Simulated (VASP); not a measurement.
# CrIr (1 ML Cr on Ir(001), 1 substrate layers) in VASP: a series of runs, part 2 of 2

VASP 6.6.1. Earlier steps stand in the parts before.

## Step 4: Single point, PBEsol, collinear spin, ferromagnetic start

The input, INCAR:

```
SYSTEM = CrIr
ALGO = Normal
EDIFF = 1E-6
ENCUT = 520
GGA = PS
ISIF = 2
ISMEAR = -1
ISPIN = 2
LASPH = .True.
LCHARG = .False.
LMAXMIX = 4
LORBIT = 11
LREAL = .False.
LWAVE = .False.
MAGMOM = 0 1.632
NBANDS = 22
NELM = 150
NUPDOWN = 1.632
PREC = Accurate
SIGMA = 0.05
```

The input, KPOINTS:

```
k-points
0
Gamma
  8 8 1
  0 0 0
```

The input, POSCAR:

```
CrIr
1.0
    2.7090680000      0.0000000000      0.0000000000
    0.0000000000      2.7090680000      0.0000000000
    0.0000000000      0.0000000000     15.8086580000
Ir Cr
1 1
Direct
    0.0000000000      0.0000000000      0.4526283296
    0.5000000000      0.5000000000      0.5473716704
```

Potentials or basis: VASP PAW PBE potentials, release 64 (Ir, Cr_pv).

Command:

```sh
$ cat potpaw_PBE.64/Ir/POTCAR potpaw_PBE.64/Cr_pv/POTCAR > POTCAR
$ mpirun -np 1 vasp_std > vasp.out
```

OUTCAR:

```text
SYSTEM = CrIr
   EDIFF = 1E-6
   ENCUT = 520
   GGA = PS
   ISIF = 2
   ISMEAR = -1
   ISPIN = 2
   LASPH = .True.
   LORBIT = 11
   LREAL = .False.
   NELM = 150
   NUPDOWN = 1.632
   PREC = Accurate

 ion  position               nearest neighbor table
   1  0.000  0.000  0.453-   2 2.43   2 2.43   2 2.43   2 2.43
   2  0.500  0.500  0.547-   1 2.43   1 2.43   1 2.43   1 2.43

  LATTYP: Found a simple tetragonal cell.
 ALAT       =     2.7090680000
 C/A-ratio  =     5.8354600180

  Lattice vectors:

 A1 = (   2.7090680000,   0.0000000000,   0.0000000000)
 A2 = (   0.0000000000,   2.7090680000,   0.0000000000)
 A3 = (   0.0000000000,   0.0000000000,  15.8086580000)

Analysis of symmetry for initial positions (statically):
=====================================================================
 Subroutine PRICEL returns:
 Original cell was already a primitive cell.

 Routine SETGRP: Setting up the symmetry group for a
 simple tetragonal supercell.

 Subroutine GETGRP returns: Found  8 space group operations
 (whereof  8 operations were pure point group operations)
 out of a pool of 16 trial point group operations.

The static configuration has the point symmetry C_4v.

Analysis of symmetry for dynamics (positions and initial velocities):
=====================================================================
 Subroutine PRICEL returns:
 Original cell was already a primitive cell.

 Routine SETGRP: Setting up the symmetry group for a
 simple tetragonal supercell.

 Subroutine GETGRP returns: Found  8 space group operations
 (whereof  8 operations were pure point group operations)
 out of a pool of 16 trial point group operations.

The dynamic configuration has the point symmetry C_4v.

Analysis of structural, dynamic, and magnetic symmetry:
=====================================================================
 Subroutine PRICEL returns:
 Original cell was already a primitive cell.

 Routine SETGRP: Setting up the symmetry group for a
 simple tetragonal supercell.
[... 136 lines left out ...]
  ext. energy  EPLUGINS =         0.00000000
  ---------------------------------------------------
  free energy    TOTEN  =       -17.35033246 eV

  energy without entropy =      -17.31997443  energy(sigma->0) =      -17.33515344

 E-fermi :  -1.1644     XC(G=0):  -4.3623

 val. band max:       -1.2247049692   @ k =   0.3750   0.2500   0.0000
 cond. band min:      -1.2010356729   @ k =   0.2500   0.1250   0.0000
 fundamental gap:      0.0236692963
 Fermi energy:        -1.2205692933

 spin component 1

 k-point     1 :       0.0000    0.0000    0.0000
  band No.  band energies     occupation
      1     -44.9754      1.00000
      2     -44.6808      1.00000
      3     -44.6808      1.00000
      4      -9.2784      1.00000
      5      -7.2137      1.00000
      6      -6.8632      1.00000
[... 364 lines left out ...]
     21       9.1680      0.00000
     22      10.2137      0.00000
 Fermi energy:        -1.1643551240

 spin component 2

 k-point     1 :       0.0000    0.0000    0.0000
  band No.  band energies     occupation
      1     -43.4710      1.00000
      2     -43.4138      1.00000
      3     -43.4138      1.00000
      4      -9.1502      1.00000
      5      -7.0918      1.00000
      6      -6.4026      1.00000
[... 364 lines left out ...]
     21       9.8699      0.00000
     22      10.3753      0.00000

------------------------ aborting loop because EDIFF is reached ----------------------------------------

  FORCE on cell =-STRESS in cart. coord.  units (eV):
  Direction    XX          YY          ZZ          XY          YZ          ZX
  --------------------------------------------------------------------------------------
  -------------------------------------------------------------------------------------
  Total       -0.8492182     -0.8492182     -0.5548792      0.0000000      0.0000000      0.0000000
  in kB      -11.7272191    -11.7272191     -7.6625653      0.0000000      0.0000000      0.0000000
  external PRESSURE =     -10.3723345 kB  Pullay stress =       0.0000000 kB

 VOLUME and BASIS-vectors are now :
 -----------------------------------------------------------------------------
  energy-cutoff  :      520.00
  volume of cell :      116.02
      direct lattice vectors                 reciprocal lattice vectors
     2.709068000  0.000000000  0.000000000     0.369130638  0.000000000  0.000000000
     0.000000000  2.709068000  0.000000000     0.000000000  0.369130638  0.000000000
     0.000000000  0.000000000 15.808658000     0.000000000  0.000000000  0.063256476

 POSITION                                       TOTAL-FORCE (eV/Angst)
 -----------------------------------------------------------------------------------
      0.00000      0.00000      7.15545         0.000000      0.000000      0.362550
      1.35453      1.35453      8.65321        -0.000000      0.000000     -0.362550
 -----------------------------------------------------------------------------------
    total drift:                               -0.000000      0.000000     -0.001158

  FREE ENERGIE OF THE ION-ELECTRON SYSTEM (eV)
  ---------------------------------------------------
  free  energy   TOTEN  =       -17.3503324555 eV

  energy  without entropy=      -17.3199744342  energy(sigma->0) =      -17.33515344

 total charge

# of ion       s       p       d       tot
------------------------------------------
    1        0.768   0.568   7.058   8.394
    2        0.382   6.294   4.232  10.907
--------------------------------------------------
tot          1.150   6.862  11.289  19.301

 magnetization (x)

# of ion       s       p       d       tot
------------------------------------------
    1       -0.015   0.005  -0.011  -0.021
    2        0.016   0.044   1.311   1.371
--------------------------------------------------
tot          0.002   0.049   1.300   1.351
```

OSZICAR:

```text
N       E                     dE             d eps       ncg     rms          rms(c)
DAV:   1     0.145322817496E+03    0.14532E+03   -0.10645E+04  1560   0.782E+02
DAV:   2    -0.134734782700E+02   -0.15880E+03   -0.14339E+03  1356   0.232E+02
DAV:   3    -0.194793631625E+02   -0.60059E+01   -0.59270E+01  1592   0.519E+01
[... 19 lines left out ...]
DAV:  23    -0.173503181930E+02   -0.10980E-04   -0.34976E-07  1162   0.251E-03    0.103E-03
DAV:  24    -0.173503257621E+02   -0.75691E-05   -0.22880E-07  1150   0.147E-03    0.667E-04
DAV:  25    -0.173503303132E+02   -0.45511E-05   -0.14341E-07  1152   0.120E-03    0.339E-04
DAV:  26    -0.173503319378E+02   -0.16246E-05   -0.41068E-08  1120   0.462E-04    0.224E-04
DAV:  27    -0.173503324555E+02   -0.51763E-06   -0.30942E-08  1142   0.331E-04
   1 F= -.17350332E+02 E0= -.17335153E+02  d E =-.303580E-01  mag=     1.6320
```

stdout:

```text
POSCAR found type information on POSCAR IrCr
 POSCAR found :  2 types and       2 ions
 scaLAPACK will be used
 -----------------------------------------------------------------------------
|                                                                             |
|                                                                             |
|     You enforced a specific xc type in the INCAR file but a different       |
|     I HOPE YOU KNOW WHAT YOU ARE DOING!                                     |
|                                                                             |
 -----------------------------------------------------------------------------

 LDA part: xc-table for (Slater+PW92), standard interpolation
 POSCAR, INCAR and KPOINTS ok, starting setup
 FFT: planning ... GRIDC
 FFT: planning ... GRID_SOFT
 FFT: planning ... GRID
 WAVECAR not read
 entering main loop
```

Run time: 60 s. Hardware: 1 thread of Intel Xeon 6975P-C (Granite Rapids), shared host; peak memory 0.28 GiB.

Results:

| Quantity | Value |
| --- | --- |
| Free energy | -17.3503 eV |
| Largest force | 0.363 eV/Å |
| Net moment | 1.63 μB per cell |
| Site moments | Ir -0.02; Cr +1.37 μB |
| Valence electrons inside the program's atomic spheres | Ir 8.39; Cr 10.91 |

Forces on the atoms (eV/Å):
```
Ir   0.000  0.000  0.363
Cr   0.000  0.000 -0.363
```

Caveat: the PAW data sets were made with another functional, which shifts forces and pressure a little; spin-orbit coupling is left out, which moves the levels of the heavy elements; the total moment is fixed, so each spin has its own Fermi level.

## Step 5: Single point, PBEsol, collinear spin, ferromagnetic start

The input, INCAR:

```
SYSTEM = CrIr
ALGO     = Normal         ! electronic algorithm
EDIFF    = 1E-6           ! SCF threshold, eV
ENCUT    = 520            ! plane-wave cutoff, eV
GGA      = PS             ! functional
ISIF     = 2              ! what is computed and relaxed
ISMEAR   = -1             ! smearing method
ISPIN    = 2              ! spin polarisation
LASPH    = .TRUE.         ! aspherical terms in the spheres
LCHARG   = .TRUE.         ! write CHGCAR
LELF     = .TRUE.         ! ELF
LMAXMIX  = 4              ! l up to which the mixer works
LORBIT   = 11             ! projections on sites
LREAL    = .FALSE.        ! projectors in reciprocal space
LVHAR    = .TRUE.       
LWAVE    = .FALSE.        ! write WAVECAR
MAGMOM   = 0 2.285        ! initial moments
NBANDS   = 22             ! bands
NELM     = 150            ! most SCF steps
NUPDOWN  = 2.285          ! fixed moment
PREC     = Accurate       ! precision mode
SIGMA    = 0.05           ! smearing width, eV
```

The input, KPOINTS:

```
k-points
0
G
  8 8 1
  0 0 0
```

POSCAR is that of step 4.

Command:

```sh
$ cat potpaw_PBE.64/Ir/POTCAR potpaw_PBE.64/Cr_pv/POTCAR > POTCAR
$ mpirun -np 1 vasp_std > vasp.out
```

Wall time 67 s (1 thread of Intel Xeon 6975P-C (Granite Rapids), shared host); peak memory 0.28 GiB.

Results (log left out):

```
Free energy                                           : -17.3725 eV
Largest force                                         : 0.115 eV/Å
Net moment                                            : 2.28 μB per cell
Site moments                                          : Ir -0.10; Cr +2.01 μB
Valence electrons inside the program's atomic spheres : Ir 8.40; Cr 10.91
```

Forces in eV/Å, atoms in the order of the input:
```
Ir   0.000  0.000  0.115
Cr   0.000  0.000 -0.115
```

Caveat: the PAW data sets were made with another functional, which shifts forces and pressure a little; spin-orbit coupling is left out, which moves the levels of the heavy elements; the total moment is fixed, so each spin has its own Fermi level.

## Step 6: Single point, PBEsol, collinear spin, ferromagnetic start

The input, INCAR:

```
PREC     = Accurate       # precision mode
ENCUT    = 520            # plane-wave cutoff, eV
EDIFF    = 1E-6           # SCF threshold, eV
ISMEAR   = -1             # smearing method
SIGMA    = 0.05           # smearing width, eV
LREAL    = False          # projectors in reciprocal space
LASPH    = True           # aspherical terms in the spheres
NELM     = 150            # most SCF steps
ALGO     = Normal         # electronic algorithm
ISIF     = 2              # what is computed and relaxed
LWAVE    = False          # write WAVECAR
LCHARG   = False          # write CHGCAR
ISPIN    = 2              # spin polarisation
MAGMOM   = 0 2.23         # initial moments
LORBIT   = 11             # projections on sites
LMAXMIX  = 4              # l up to which the mixer works
GGA      = PS             # functional
NBANDS   = 22             # bands
```

The input, KPOINTS:

```
Automatic mesh
0
Gamma
  8 8 1
```

POSCAR is that of step 5.

Potentials or basis: VASP PAW PBE potentials, release 64 (Ir, Cr_pv).

Command:

```sh
$ cat potpaw_PBE.64/Ir/POTCAR potpaw_PBE.64/Cr_pv/POTCAR > POTCAR
$ mpirun -np 1 vasp_std > vasp.out
```

Run time: 85 s. Hardware: 1 thread of Intel Xeon 6975P-C (Granite Rapids), shared host; peak memory 0.28 GiB.

Results (log left out):

```yaml
Free_energy: -17.3824 eV
Largest_force: 0.074 eV/Å
Net_moment: 2.80 μB per cell
Site_moments: Ir -0.11; Cr +2.44 μB
Valence_electrons_inside_the_program's_atomic_spheres: Ir 8.42; Cr 10.91
```

Forces on the atoms (eV/Å):
```
Ir   0.000  0.000 -0.074
Cr   0.000  0.000  0.074
```

Levels at points of the mesh, in eV from the Fermi level:
Spin up:
| k point | band 10 | band 11 | band 12 | band 13 | band 14 | band 15 |
| --- | --- | --- | --- | --- | --- | --- |
| (0.00, 0.00, 0.00) | -1.81 | -1.05 | -0.88 | 0.64 | 0.64 | 1.29 |
| (0.50, 0.00, 0.00) | -1.68 | -1.62 | 0.92 | 1.19 | 1.68 | 2.08 |
| (0.50, 0.50, 0.00) | -0.05 | 0.28 | 0.77 | 2.07 | 4.02 | 4.02 |
Spin down:
```csv
k point,band 5,band 6,band 7,band 8,band 9,band 10,band 11,band 12,band 13,band 14
"(0.00, 0.00, 0.00)",-5.86,-5.10,-1.61,-1.61,-0.92,-0.44,-0.27,0.78,2.24,2.24
"(0.50, 0.00, 0.00)",-5.03,-2.70,-2.57,-1.86,-0.81,0.17,0.28,2.38,2.64,2.69
"(0.50, 0.50, 0.00)",-4.41,-4.41,-3.81,0.83,0.83,1.02,2.00,2.53,3.09,4.79
```

Caveat: the PAW data sets were made with another functional, which shifts forces and pressure a little; spin-orbit coupling is left out, which moves the levels of the heavy elements.

## Step 7: Overview

| fixed moment (μB) | moment (μB) | largest force (eV/Å) |
| --- | --- | --- |
| - | 2.80 | 0.07 |
| 1.306 | 1.31 | 0.45 |
| 1.632 | 1.63 | 0.36 |
| 2.285 | 2.28 | 0.12 |

Alike in all rows: task single point; level PBEsol; potentials or basis VASP PAW PBE potentials, release 64 (Ir, Cr_pv); spin collinear, ferromagnetic start; cell as given; k mesh 8 × 8 × 1; cutoff (eV) 520; smearing fermi-dirac 0.05 eV.

Caveats: the PAW data sets were made with another functional, which shifts forces and pressure a little; spin-orbit coupling is left out, which moves the levels of the heavy elements; the total moment is fixed, so each spin has its own Fermi level (some runs).

Absolute energies hang on the potentials; compare differences alone.
